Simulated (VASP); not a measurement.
BeCd3S4 (ordered alloy cell): computed properties

Level of theory: PBEsol GGA, VASP's PBE PAW potentials (set 64) (plane waves; VASP).

For BeCd3S4, the space group comes out as R3m (160), the cell comes out as a = b = 3.936 Å, c = 39.388 Å, α = β = 90.00°, γ = 120.00° and the volume per atom comes out as 22.02 Å³/atom. The band gap (over mesh and band path) comes out as 1.36 eV, the smallest direct gap (over mesh and band path) is 1.36 eV and the band-edge character is direct, Γ to Γ. The density is 4.47 g/cm³.

Space group R3m, hexagonal axes (No. 160); a = 3.936 Å, b = 3.936 Å, c = 39.388 Å, α = 90.00°, β = 90.00°, γ = 120.00°

| atom | site | symmetry | x | y | z |
|---|---|---|---|---|---|
| Cd | 3a | 3m | 0.0000 | 0.0000 | 0.0068 |
| Cd | 3a | 3m | 0.0000 | 0.0000 | 0.2509 |
| Cd | 3a | 3m | 0.0000 | 0.0000 | 0.4952 |
| S | 3a | 3m | 0.0000 | 0.0000 | 0.3140 |
| S | 3a | 3m | 0.0000 | 0.0000 | 0.5583 |
| S | 3a | 3m | 0.0000 | 0.0000 | 0.8032 |
| S | 3a | 3m | 0.0000 | 0.0000 | 0.0704 |
| Be | 3a | 3m | 0.0000 | 0.0000 | 0.7512 |
(The calculation used a cell of 8 atoms; values per cell refer to that cell.)

The structure was generated: BeCd3S4 was put into an ordered model structure (R3m), which need not be its known phase. It was relaxed first. Symmetry was kept, so distortions that lower it aren't found.
